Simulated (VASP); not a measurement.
LiF (rock salt) at three volumes. Calculation: G0W0 on PBE orbitals, VASP's PBE PAW potentials (set 64) (plane waves; VASP). Numerical set-up: PREC = Normal, 500 eV cut-off, 4×4×4 Γ-centred mesh, Gaussian smearing of 0.010 eV, potentials Li_sv_GW F_GW_new.

The mesh is coarse and the basis finite, so the quasiparticle values are not converged.

```csv
V (Å³/atom),PBE gap on the mesh (eV),G0W0 gap (eV),PBE direct gap (eV),G0W0 direct gap (eV)
7.85,9.42,13.91,9.42,13.91
8.18,9.05,13.50,9.05,13.50
8.51,8.70,13.11,8.70,13.11
```

### Question
Estimate the volume deformation potential dE/d ln V of the smallest direct gap at both levels.

### Answer
From the outer points, about -9 eV in PBE and -10 eV in G0W0.

Runs of the series that failed, ran out of time, didn't relax or are held back are left out.

The compound is LiF in the rock salt structure.
